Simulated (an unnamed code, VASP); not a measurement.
**Te2Mo (2H-MoTe2 bilayer, 2H (AA')) in two plane-wave programs**

One calculation is typed for both programs; each brings its own data sets. How far apart do they land? Of the first pair: The structure shown is the start of the unnamed-code relaxation below; VASP solves that cell, so the two are compared at the walk's first step.

Calculated with the unnamed code; plane waves, with VASP 6.6.1 beside it; PBEsol with D3(BJ).

**1. Starting point**

The cell holds 6 atoms: 4 Te and 2 Mo. Cell: a = 3.550 Å, b = 3.550 Å, c = 52.648 Å, α = 90.0°, β = 90.0°, γ = 120.0°. Vacuum lies along c.

**2. The unnamed code: relaxation, PBEsol with D3(BJ)**

The unnamed code runs on its default PAW (the set named soft_2) files.

The two programs are compared at the cell with which this relaxation starts, whose forces are those of its first step.

File input.yaml:

```yaml
crystal:
  lattice:
    - [3.55, 0.0, 0.0]
    - [-1.775, 3.0743901834, 0.0]
    - [0.0, 0.0, 52.6482052597]
  atoms:
    - { symbol: Te, position: [0.3333333333, 0.6666666667, 0.3969745958] }
    - { symbol: Mo, position: [0.0, 0.0, 0.432817248] }
    - { symbol: Te, position: [0.3333333333, 0.6666666667, 0.4686599003] }
    - { symbol: Te, position: [0.0, 0.0, 0.5313400997] }
    - { symbol: Mo, position: [0.3333333333, 0.6666666667, 0.567182752] }
    - { symbol: Te, position: [0.0, 0.0, 0.6030254042] }
  periodic: [true, true, false]
kpoints:
  mp_grid: { grid: [12, 12, 1] }
hamiltonian:
  xc: pbesol
  dispersion: d3bj
scf:
  occupations: { method: fermi_dirac, width: 0.05 }
  convergence: { dr2_threshold: 1.0e-09 }
relax:
  f_tol: 0.004
  max_steps: 90
  cell: {}
output:
  write_potential: true
  write_density: true
  volumetric_format: npy
```

The run is started by

```
$ dft run input.yaml --threads 4 --pin off --max-ram 6144MiB --backend cpu --events-out ev --progress --plain --runs-dir out
```

Numbers of over 12 decimals in the logs are rounded to 6 here.

The program printed:

```text
Warning: relax.cell: scf.convergence.dr2_threshold = 1e-9 eV is looser than the 1.38042845272e-10 eV advised for a relaxation that steers and ends on the stress (1e-10 eV for each atom of the cell: 6, times the square of relax.cell.stress_2d_tol = 0.05 N/m over 20.8 Å (the atoms' height at the walk's start and 5 Å past either face), 2.398e-2 GPa, over a crystal's default 0.05). What an SCF threshold leaves in a stress goes as its square root, and in the free energy as the threshold itself, and one threshold admits the most on a small cell: [figures from the program's tests cut] Set scf.convergence.dr2_threshold to 1.38042845272e-10 eV or tighter. [rest of the remark cut]
Engine: dft, aarch64-unknown-linux-gnu
Pseudopotentials: kind: paw
Pseudopotential: Te, paw, valence charge 16, recommended cutoff 420 eV (normal), Te.paw
Pseudopotential: Mo, paw, valence charge 14, recommended cutoff 420 eV (normal), Mo.paw
Functional definition: PBEsol
  exchange = pbesol_x
  correlation = pbesol_c
Crystal: 6 atoms, lattice volume = 574.607 Å³
Basis set: ecut = 420 eV, 11101 PW (Γ), exchange–correlation on 48×48×720 points (8 copies of the dense FFT grid, shifted against one another)
Bands: 56, of which v1, the nominal top of the filled ones, is band 46 counted from 1 (45 counted from 0)
Symmetry: 12 space group operations
Space group: P-3m1 (ITA 164), of the structure as read, at distance tolerance 8.3e-5 Å
k-points: 19 of 144
Non-local potential: Te, projectors of the file, l = 0: 2, l = 1: 2, l = 2: 2, l = 3: 2
Non-local potential: Mo, projectors of the file, l = 0: 3, l = 1: 2, l = 2: 2, l = 3: 1
PAW form: soft (Blöchl's): semilocal exchange-correlation on the pseudo side does not see the compensation charge
PAW frozen core: Te, regenerated for the run's functional, and the local potential with it (the file was generated under x = pbe(κ = 0.804, μ = 0.219515), c = pbe(β = 0.066725))
PAW frozen core: Mo, regenerated for the run's functional, and the local potential with it (the file was generated under x = pbe(κ = 0.804, μ = 0.219515), c = pbe(β = 0.066725))
PAW one-centre angular grid: Te, 590 points (default); XC on 64 Gauss nodes
PAW one-centre angular grid: Mo, 590 points (default); XC on 64 Gauss nodes
Initial density: superposition of atomic densities (neutral atoms: chi_scale 0, normalization atom), corrected by the library's trained network
Initial wavefunctions: pseudopotential atomic-orbital guess
Functional: x = pbesol(κ = 0.804, μ = 0.123457), c = pbesol(β = 0.046)
SCF iter   1: F=—  HF=-37404.802857 eV  |F-HF|=—  |Δ(HF+E_count)|=         —  Δρ=3.19e-3  dr2=1.49e-1  ethr=1.77e-3  ⟨swp⟩=18.6  Hψ=7057  notcnv=0
preconditioner: auto → Resta (q_TF=auto, 2.010 Å⁻¹)  ε∞=2.7  [insulator: Δε(μ)=0.856 eV  Ē_g=7.034 eV  σ=0.050 eV  W_gap=1.00  n_scr=32 (ndim 8)  ℏωp=9.3 eV  f_vac=0.718  D(μ)=0.00/eV (n_scr^D=0)  ε∞_Penn≈2.7  vacuum switching on, ρ_ref=3.6e-3 e/Å³]
SCF iter   2: F=—  HF=-37404.829921 eV  |F-HF|=—  |Δ(HF+E_count)|=   2.71e-2  Δρ=2.94e-3  dr2=4.18e-1  ethr=1.62e-4  ⟨swp⟩=4.2  Hψ=2312  notcnv=0  defer=35
SCF iter   3: F=—  HF=-37404.799682 eV  |F-HF|=—  |Δ(HF+E_count)|=   3.02e-2  Δρ=1.13e-3  dr2=8.43e-3  ethr=1.62e-4  ⟨swp⟩=3.9  Hψ=1721  notcnv=0  defer=35
SCF iter   4: F=—  HF=-37404.801467 eV  |F-HF|=—  |Δ(HF+E_count)|=   1.78e-3  Δρ=4.48e-4  dr2=5.13e-3  ethr=9.17e-6  ⟨swp⟩=3.2  Hψ=1673  notcnv=0  defer=35
SCF iter   5: F=—  HF=-37404.801099 eV  |F-HF|=—  |Δ(HF+E_count)|=   3.69e-4  Δρ=1.82e-4  dr2=3.35e-4  ethr=5.58e-6  ⟨swp⟩=3.0  Hψ=1306  notcnv=0  defer=35
SCF iter   6: F=—  HF=-37404.801099 eV  |F-HF|=—  |Δ(HF+E_count)|=   6.41e-8  Δρ=4.74e-5  dr2=2.17e-5  ethr=3.64e-7  ⟨swp⟩=3.8  Hψ=2270  notcnv=0  defer=35
SCF iter   7: F=—  HF=-37404.801113 eV  |F-HF|=—  |Δ(HF+E_count)|=   1.49e-5  Δρ=1.67e-5  dr2=2.28e-6  ethr=2.36e-8  ⟨swp⟩=3.1  Hψ=1762  notcnv=0  defer=35
SCF iter   8: F=—  HF=-37404.801179 eV  |F-HF|=—  |Δ(HF+E_count)|=   6.52e-5  Δρ=5.10e-6  dr2=3.08e-7  ethr=2.48e-9  ⟨swp⟩=3.2  Hψ=1695  notcnv=0  defer=35
SCF iter   9: F=—  HF=-37404.801179 eV  |F-HF|=—  |Δ(HF+E_count)|=   1.70e-7  Δρ=1.36e-6  dr2=1.76e-8  ethr=3.34e-10  ⟨swp⟩=3.4  Hψ=2149  notcnv=0  defer=35
SCF iter  10: F=-37404.801179 eV  HF=-37404.801179 eV  |F-HF|=4.18e-9  |Δ(HF+E_count)|=   1.73e-8  Δρ=2.47e-7  dr2=6.02e-10  ethr=1.09e-12  ⟨swp⟩=11.5  Hψ=8956  notcnv=0
[...]
SCF iter   1: F=—  HF=-37405.317992 eV  |F-HF|=—  |Δ(HF+E_count)|=         —  Δρ=3.93e-5  dr2=1.15e-6  ethr=1.09e-7  ⟨swp⟩=7.0  Hψ=12082  notcnv=0
SCF iter   2: F=—  HF=-37405.317864 eV  |F-HF|=—  |Δ(HF+E_count)|=   1.28e-4  Δρ=1.94e-5  dr2=2.88e-7  ethr=1.25e-9  ⟨swp⟩=3.6  Hψ=2372  notcnv=0
SCF iter   3: F=—  HF=-37405.317865 eV  |F-HF|=—  |Δ(HF+E_count)|=   2.65e-7  Δρ=4.37e-6  dr2=1.55e-7  ethr=3.13e-10  ⟨swp⟩=2.9  Hψ=2163  notcnv=0
SCF iter   4: F=—  HF=-37405.317865 eV  |F-HF|=—  |Δ(HF+E_count)|=   8.54e-9  Δρ=3.02e-6  dr2=1.78e-7  ethr=1.69e-10  ⟨swp⟩=3.0  Hψ=1696  notcnv=0
SCF iter   5: F=—  HF=-37405.317865 eV  |F-HF|=—  |Δ(HF+E_count)|=   1.27e-8  Δρ=1.19e-6  dr2=2.18e-8  ethr=1.69e-10  ⟨swp⟩=1.9  Hψ=1297  notcnv=0
SCF iter   6: F=—  HF=-37405.317865 eV  |F-HF|=—  |Δ(HF+E_count)|=   2.16e-9  Δρ=2.65e-7  dr2=1.51e-9  ethr=2.37e-11  ⟨swp⟩=2.5  Hψ=1499  notcnv=0
SCF iter   7: F=-37405.317865 eV  HF=-37405.317865 eV  |F-HF|=1.60e-10  |Δ(HF+E_count)|=  4.95e-10  Δρ=4.90e-8  dr2=1.44e-11  ethr=1.09e-12  ⟨swp⟩=17.3  Hψ=8542  notcnv=0
SCF 7 converged in 7 iterations: F = -37405.317865 eV  dr2 = 1.44e-11
relax step   7: F+E_penalty+E_count = -37405.31786450 eV  Δ(F+E_penalty+E_count) = +1.797e-3 eV  max|allowed force component| = 1.317e-3 eV/Å  Δτ_max = 0.0000 Å  P = +0.034 N/m  Ω = 539.152 Å³  fix = [c, alpha, beta]  reactions: c +0.000 N/m  stress off target by 3.40e-2 N/m on what of the cell is left free  SCF on the basis re-selected at this cell (its energy is not comparable with the rows above)  (7 SCF iters)
basis re-selected at this cell: Δ(F+E_penalty+E_count) = +1.797e-3 eV, ΔP = +0.000 N/m vs the last step (what re-selecting the basis moved, of the pressure what is left beyond the Pulay correction that the steps carried, after the strain that the cell walked since its last selection, with what the two solves' SCF thresholds leave and, on support functions, any second-order correction that the steps lacked; it is no m [...]
WARN: The output density's exchange-correlation potential varies sharply where the density is thin. Do not read a vacuum level from v_tot or v_xc, or from such a field of the output density. On a cell that repeats whose density bears no net charge and no dipole along the vacuum's axis use v_es (v_loc + v_h of the components); under efield.dipole_correction with no amplitude use v_es + v_field, which holds any externa [...]
SCF converged after 7 iterations
Free energy (F): -37405.317865 eV
Harris-Foulkes:  -37405.317865 eV  (|F-HF|=1.60e-10)
Internal energy: -37405.317790 eV  (E = F + TS)
E sigma→0 (E₀):  -37405.317827 eV
Entropy (-TS):   -0.000075 eV (-0.012 meV/atom)
Fermi energy:    -4.266354 eV
--- Per-component energies (eV) ---
  E_band       = -2725.565045
  E_kinetic    = 1616.048240
  E_local      = -672410.660079  (includes V_loc(G=0)·N_el)
  E_nonlocal   = -938.901659
  E_hartree    = 335850.959712
  E_xc         = -862.750148
  E_vxc        = -879.548952  (∫ρ·V_xc dr)
  E_paw        = -24628.898645  (= ΣΔE_a)
  E_vpaw       = -1814.420033  (= ΣTr[D̂ρ^β])
  E_aug_tail   = -0.000631  (compensation charges beyond the density's cutoff)
  E_ewald      = 323969.724119
  E_disp       = -2.756558  (pairwise vdW)
  E_core_change = 1.917859  (= ΣΔE_core)
  E_smearing   = -0.000075  (= −TS)
  E_closure    = -0.000000  (closes the sum)
  Σ components = -37405.317865   (vs F -37405.317865, Δ=0.00e0)
--- Forces (eV/Å), atoms counted from 1 ---
  atom   1  Te     0.00000000    -0.00000000    -0.00131655
  atom   2  Mo     0.00000000     0.00000000     0.00013638
  atom   3  Te     0.00000000    -0.00000000     0.00057285
  atom   4  Te     0.00000000     0.00000000    -0.00057285
  atom   5  Mo     0.00000000    -0.00000000    -0.00013638
  atom   6  Te     0.00000000     0.00000000     0.00131655
  max |Σ_I F_I| component: 9.25e-18 eV/Å
--- 2D stress c σ (N/m, compression-positive) ---
        0.034017       0.000000       0.000000
        0.000000       0.034017       0.000000
        0.000000       0.000000       0.000000
  P = ½ c Tr σ = 0.0340 N/m
--- Band table (eV; the first three rows and the last of 19) ---
  k-point 0: bands = [... 42 lower, -5.6648, -5.6321, -5.6321, -4.5818, -1.6040, -1.6040, -1.4202, -1.4202, ... 6 higher]
  k-point 1: bands = [... 42 lower, -5.7669, -5.6168, -5.5902, -4.6285, -2.0244, -1.8731, -1.8008, -1.6963, ... 6 higher]
  k-point 2: bands = [... 42 lower, -5.9252, -5.6852, -5.6583, -5.0455, -2.7786, -2.6599, -2.4686, -2.3262, ... 6 higher]
  k-point 18: bands = [... 42 lower, -6.7029, -6.7029, -5.0431, -4.8128, -3.5506, -3.5506, -3.5217, -2.7926, ... 6 higher]
  the weakly bound empty levels are not read free of the cell's end (no_gap_told)
--- Relaxed structure (6 steps of the walk, 6 accepted, 1 SCFs on fresh bases) ---
  F+E_penalty+E_count = -37405.31786450 eV   max|allowed force component| = 1.317e-3 eV/Å   (the final SCF, on the basis selected at the relaxed cell)
  cell:  # Å, volume = 539.1519 Å³
    - [3.438733, 0, 0]
    - [-1.719366, 2.978030, 0]
    - [0, 0, 52.6482052597]
  atoms:
    - { symbol: Te, position: [0.333333, 0.666667, 0.402205] }
    - { symbol: Mo, position: [1.5586518833879114e-17, -5.08852219630634e-17, 0.436665] }
    - { symbol: Te, position: [0.333333, 0.666667, 0.471196] }
    - { symbol: Te, position: [5.075602231396477e-18, -5.08852219630634e-17, 0.528804] }
    - { symbol: Mo, position: [0.333333, 0.666667, 0.563335] }
    - { symbol: Te, position: [6.392576007011029e-19, -5.08852219630634e-17, 0.597795] }
```

It took 66 s on 4 threads of Arm Neoverse V2, shared host; peak memory 1.4 GiB.

(Part 1 of 2 ends here.)

[Lines on the potential files, build, host, timing and source positions are cut from VASP's logs without a mark.]

[Logs are printed without paths, hosts, clocks, repeated set-up lines and the standing remarks that a program may print on its own settings, such as how far it seeks lower states.]

[Hosts, paths, dates, database ids (printed as entryN), source tags and the programs' standing remarks are cut or masked in the printed files.]

[VASP runs that did not converge can be left out without a line of their own.]
